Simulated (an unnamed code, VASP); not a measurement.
# Cross-check of PtS2 between VASP and the unnamed code, part 2 of 3

Wanted: the spread between two codes on one cell, functional and k mesh. The cell is generated by rule, not measured, and may not be a known phase. The cell is taken from a series of runs on this material, whose earlier steps may have relaxed, scaled, displaced or heated it; both programs get it as it stands.

VASP 6.6.1 and the unnamed code.

So far: The structure; the unnamed code: zone-centre phonons, PBE.

**3. VASP: zone-centre phonons, PBE**

Level of this step: PBE; plane waves and PAW (Pt, S); invented cell (VASP).

The same cell, functional, mesh and smearing now go to VASP, with its own data sets.

Lines of VASP's logs that name or quote its potential files are left out.

Input file INCAR:

```
SYSTEM = PtS2
PREC = Accurate
ENCUT = 500
EDIFF = 1E-08
NELM = 120
ISMEAR = 1
SIGMA = 0.15
LREAL = .FALSE.
ALGO = Normal
GGA = PE
NBANDS = 28
LASPH = .TRUE.
LORBIT = 11
LWAVE = .FALSE.
LCHARG = .FALSE.
ISIF = 2
IBRION = 8
GGA_COMPAT = .FALSE.
KPAR = 2
```

Input file POSCAR:

```
PtS2
1.0
    5.4509941254      0.0000000000      0.0000000000
    0.0000000000      5.4509941254      0.0000000000
    0.0000000000      0.0000000000      3.8209341452
Pt S
2 4
Direct
    0.0000000000      0.0000000000      0.0000000000
    0.5000000000      0.5000000000      0.5000000000
    0.3099708070      0.3099708070      0.0000000000
    0.6900291930      0.6900291930      0.0000000000
    0.8099708070      0.1900291930      0.5000000000
    0.1900291930      0.8099708070      0.5000000000
```

Input file KPOINTS:

```
Automatic mesh
0
Gamma
6 6 8
0 0 0
```

The projector-augmented-wave data sets are Pt and S (PBE family, release 64).

On the command line:

```console
> mpirun -np 2 vasp_std
```

Log:

```text
[banner, memory and clock lines left out]
running    2 mpi-ranks, on    1 nodes
 distrk:  each k-point on    1 cores,    2 groups
 distr:  one band on    1 cores,    1 groups

 POSCAR found type information on POSCAR PtS
 POSCAR found :  2 types and       6 ions
 LDA part: xc-table for (Slater+PW92), standard interpolation
 POSCAR, INCAR and KPOINTS ok, starting setup
 FFT: planning ... GRIDC
 FFT: planning ... GRID_SOFT
 FFT: planning ... GRID
 WAVECAR not read
 entering main loop
       N       E                     dE             d eps       ncg     rms          rms(c)
DAV:   1     0.255872248854E+03    0.25587E+03   -0.20309E+04  2800   0.137E+03
DAV:   2    -0.155981529679E+02   -0.27147E+03   -0.26410E+03  3420   0.270E+02
DAV:   3    -0.319408742141E+02   -0.16343E+02   -0.15889E+02  3288   0.656E+01
DAV:   4    -0.323279516690E+02   -0.38708E+00   -0.38575E+00  3408   0.112E+01
DAV:   5    -0.323361124122E+02   -0.81607E-02   -0.81578E-02  3304   0.161E+00    0.244E+01
DAV:   6    -0.299304876295E+02    0.24056E+01   -0.26139E+01  3024   0.374E+01    0.214E+01
DAV:   7    -0.288632782930E+02    0.10672E+01   -0.47387E+00  2956   0.176E+01    0.921E+00
DAV:   8    -0.288490048982E+02    0.14273E-01   -0.47729E-01  3108   0.336E+00    0.270E+00
DAV:   9    -0.288333415620E+02    0.15663E-01   -0.46217E-02  3136   0.175E+00    0.784E-01
DAV:  10    -0.288332905722E+02    0.50990E-04   -0.60497E-03  3092   0.442E-01    0.285E-01
DAV:  11    -0.288332099497E+02    0.80623E-04   -0.11946E-03  3092   0.233E-01    0.542E-02
DAV:  12    -0.288331971086E+02    0.12841E-04   -0.19943E-04  3100   0.111E-01    0.127E-02
DAV:  13    -0.288331958942E+02    0.12144E-05   -0.95312E-06  3148   0.203E-02    0.474E-03
DAV:  14    -0.288331960744E+02   -0.18013E-06   -0.10887E-06  3316   0.665E-03    0.208E-03
DAV:  15    -0.288331960197E+02    0.54692E-07   -0.46641E-08  3136   0.133E-03    0.132E-03
DAV:  16    -0.288331959905E+02    0.29213E-07   -0.15291E-08  1820   0.804E-04    0.287E-04
DAV:  17    -0.288331959795E+02    0.10972E-07   -0.23922E-09  1512   0.317E-04    0.111E-04
DAV:  18    -0.288331959815E+02   -0.19813E-08   -0.51653E-10  1508   0.153E-04
   1 F= -.28833196E+02 E0= -.28832424E+02  d E =-.231634E-02
 Linear response reoptimize wavefunctions to high precision
DAV:   1    -0.288331959851E+02   -0.36734E-08   -0.86005E-11  1500   0.558E-05
DAV:   2    -0.288331959851E+02    0.00000E+00   -0.24043E-11  1496   0.219E-05
 Linear response DOF=           4
 Linear response progress:
  Degree of freedom:   1/  4
       N       E                     dE             d eps       ncg     rms          rms(c)
RMM:   1    -0.270617080835E+00   -0.27062E+00   -0.27227E-01  9963   0.286E+00
RMM:   2    -0.261484320306E+00    0.91328E-02   -0.99819E-03  8438   0.518E-01    0.227E-01
RMM:   3    -0.261199360059E+00    0.28496E-03   -0.92517E-04  8933   0.140E-01    0.140E-01
RMM:   4    -0.261425143881E+00   -0.22578E-03   -0.41032E-04  8941   0.893E-02    0.613E-02
RMM:   5    -0.261629507265E+00   -0.20436E-03   -0.64662E-05  9029   0.359E-02    0.226E-02
RMM:   6    -0.261686237413E+00   -0.56730E-04   -0.22767E-05  8968   0.197E-02    0.428E-03
RMM:   7    -0.261685643616E+00    0.59380E-06   -0.31044E-07  9122   0.446E-03    0.173E-03
RMM:   8    -0.261669524033E+00    0.16120E-04   -0.11075E-07  9242   0.122E-03    0.605E-04
RMM:   9    -0.261666346577E+00    0.31775E-05    0.45692E-08  9164   0.671E-04    0.229E-04
RMM:  10    -0.261666074131E+00    0.27245E-06   -0.66404E-08  9240   0.278E-04    0.126E-04
RMM:  11    -0.261665722162E+00    0.35197E-06   -0.44357E-08  9201   0.143E-04    0.548E-05
RMM:  12    -0.261665576445E+00    0.14572E-06    0.46681E-08  9304   0.789E-05    0.269E-05
RMM:  13    -0.261665632259E+00   -0.55813E-07    0.73600E-08  9181   0.432E-05    0.144E-05
RMM:  14    -0.261665690702E+00   -0.58443E-07    0.18957E-09  9373   0.215E-05    0.563E-06
RMM:  15    -0.261665702128E+00   -0.11427E-07    0.11674E-08  9497   0.121E-05    0.215E-06
RMM:  16    -0.261665708422E+00   -0.62931E-08    0.21759E-09  9112   0.790E-06    0.780E-07
 first order change of Fermi-energy  -0.32448E-03
 force on displaced ion       1 direction 1 :  -7.411   3.634   0.000
 Linear response progress:
  Degree of freedom:   2/  4
       N       E                     dE             d eps       ncg     rms          rms(c)
RMM:   1    -0.258989029062E+00   -0.25899E+00   -0.26437E-01  6479   0.279E+00
RMM:   2    -0.249227524857E+00    0.97615E-02   -0.95015E-03  5475   0.480E-01    0.220E-01
RMM:   3    -0.249068247184E+00    0.15928E-03   -0.43225E-04  5633   0.105E-01    0.141E-01
RMM:   4    -0.249481857648E+00   -0.41361E-03   -0.54185E-04  5649   0.107E-01    0.233E-02
RMM:   5    -0.249485344265E+00   -0.34866E-05   -0.49925E-05  5581   0.335E-02    0.128E-02
RMM:   6    -0.249507102323E+00   -0.21758E-04   -0.19424E-06  5860   0.870E-03    0.514E-03
RMM:   7    -0.249513520335E+00   -0.64180E-05   -0.86721E-07  5791   0.394E-03    0.144E-03
RMM:   8    -0.249500599161E+00    0.12921E-04    0.27258E-07  5932   0.133E-03    0.759E-04
RMM:   9    -0.249496163708E+00    0.44355E-05   -0.21441E-07  5890   0.647E-04    0.307E-04
RMM:  10    -0.249493601180E+00    0.25625E-05   -0.44853E-08  5814   0.577E-04    0.130E-04
RMM:  11    -0.249493045403E+00    0.55578E-06   -0.26346E-07  5760   0.245E-04    0.268E-05
RMM:  12    -0.249493126076E+00   -0.80672E-07   -0.26679E-08  6102   0.627E-05    0.119E-05
RMM:  13    -0.249493165498E+00   -0.39422E-07   -0.23038E-08  5918   0.276E-05    0.600E-06
RMM:  14    -0.249493199778E+00   -0.34280E-07   -0.91207E-09  6031   0.188E-05    0.224E-06
RMM:  15    -0.249493205076E+00   -0.52980E-08   -0.10866E-08  5674   0.116E-05    0.529E-07
 first order change of Fermi-energy  -0.23753E-03
 force on displaced ion       1 direction 3 :  -0.000  -0.000 -15.597
 Linear response progress:
  Degree of freedom:   3/  4
       N       E                     dE             d eps       ncg     rms          rms(c)
RMM:   1    -0.116762306017E+00   -0.11676E+00    0.11118E-02 13245   0.168E+00
RMM:   2    -0.113988860000E+00    0.27734E-02   -0.31853E-03  8701   0.274E-01    0.219E-01
RMM:   3    -0.114205224311E+00   -0.21636E-03   -0.21327E-04  8996   0.692E-02    0.145E-01
RMM:   4    -0.114424719946E+00   -0.21950E-03   -0.18531E-04  8937   0.556E-02    0.570E-02
RMM:   5    -0.114485075499E+00   -0.60356E-04   -0.47772E-05  8855   0.359E-02    0.191E-02
RMM:   6    -0.114491330712E+00   -0.62552E-05   -0.57859E-06  9042   0.880E-03    0.649E-03
RMM:   7    -0.114474298691E+00    0.17032E-04    0.34063E-08  9068   0.456E-03    0.240E-03
RMM:   8    -0.114476624820E+00   -0.23261E-05    0.54995E-08  9143   0.140E-03    0.127E-03
RMM:   9    -0.114478986565E+00   -0.23617E-05    0.29584E-07  9067   0.769E-04    0.377E-04
RMM:  10    -0.114478618796E+00    0.36777E-06    0.31404E-07  9315   0.271E-04    0.121E-04
RMM:  11    -0.114478989986E+00   -0.37119E-06    0.22860E-08  9199   0.133E-04    0.313E-05
RMM:  12    -0.114479097050E+00   -0.10706E-06    0.27185E-08  9635   0.406E-05    0.155E-05
RMM:  13    -0.114479083458E+00    0.13592E-07    0.15359E-07  9341   0.215E-05    0.739E-06
RMM:  14    -0.114479072109E+00    0.11349E-07    0.13711E-07  9348   0.151E-05    0.296E-06
RMM:  15    -0.114479091604E+00   -0.19495E-07    0.13343E-07  8725   0.817E-06    0.889E-07
RMM:  16    -0.114479095914E+00   -0.43100E-08    0.15079E-07  6777   0.643E-06    0.328E-07
RMM:  17    -0.114479094379E+00    0.15346E-08    0.14352E-07  2714   0.564E-06    0.961E-08
 first order change of Fermi-energy  -0.35878E-02
 force on displaced ion       3 direction 1 :  -5.637  -7.994   0.000
 Linear response progress:
  Degree of freedom:   4/  4
       N       E                     dE             d eps       ncg     rms          rms(c)
RMM:   1    -0.105493026521E+00   -0.10549E+00    0.18641E-02 11173   0.169E+00
RMM:   2    -0.101919270856E+00    0.35738E-02   -0.32709E-03  7660   0.275E-01    0.162E-01
RMM:   3    -0.101971279980E+00   -0.52009E-04   -0.10026E-04  7923   0.494E-02    0.919E-02
RMM:   4    -0.102087571480E+00   -0.11629E-03   -0.43084E-05  7929   0.294E-02    0.873E-03
RMM:   5    -0.102065924517E+00    0.21647E-04   -0.18998E-06  8085   0.704E-03    0.503E-03
RMM:   6    -0.102052252594E+00    0.13672E-04   -0.74694E-07  8006   0.396E-03    0.223E-03
RMM:   7    -0.102050737861E+00    0.15147E-05    0.45021E-07  8057   0.118E-03    0.103E-03
RMM:   8    -0.102054141987E+00   -0.34041E-05   -0.11075E-07  8037   0.645E-04    0.437E-04
RMM:   9    -0.102054658131E+00   -0.51614E-06    0.31413E-07  8147   0.295E-04    0.146E-04
RMM:  10    -0.102054322148E+00    0.33598E-06    0.35658E-07  8268   0.105E-04    0.553E-05
RMM:  11    -0.102054140709E+00    0.18144E-06    0.49025E-07  8113   0.689E-05    0.262E-05
RMM:  12    -0.102054221577E+00   -0.80868E-07    0.46387E-07  8431   0.366E-05    0.692E-06
RMM:  13    -0.102054236273E+00   -0.14697E-07    0.52070E-07  8369   0.216E-05    0.361E-06
RMM:  14    -0.102054225374E+00    0.10900E-07    0.50691E-07  8090   0.192E-05    0.108E-06
RMM:  15    -0.102054221975E+00    0.33991E-08    0.50597E-07  6316   0.154E-05    0.517E-07
RMM:  16    -0.102054224523E+00   -0.25482E-08    0.49802E-07  4128   0.149E-05    0.135E-07
RMM:  17    -0.102054225558E+00   -0.10357E-08    0.50263E-07  1867   0.145E-05    0.772E-08
 first order change of Fermi-energy   0.20235E-03
 force on displaced ion       3 direction 3 :  -0.024  -0.024 -10.386
 Linear response finished
```

(Part 2 of 3 ends here.)

[Lines on the potential files, build, host, timing and source positions are cut from VASP's logs without a mark.]

[Logs are printed without paths, hosts, clocks, repeated set-up lines and the standing remarks that a program may print on its own settings, such as how far it seeks lower states.]

[Hosts, paths, dates, database ids (printed as entryN), source tags and the programs' standing remarks are cut or masked in the printed files.]

[VASP runs that did not converge can be left out without a line of their own.]
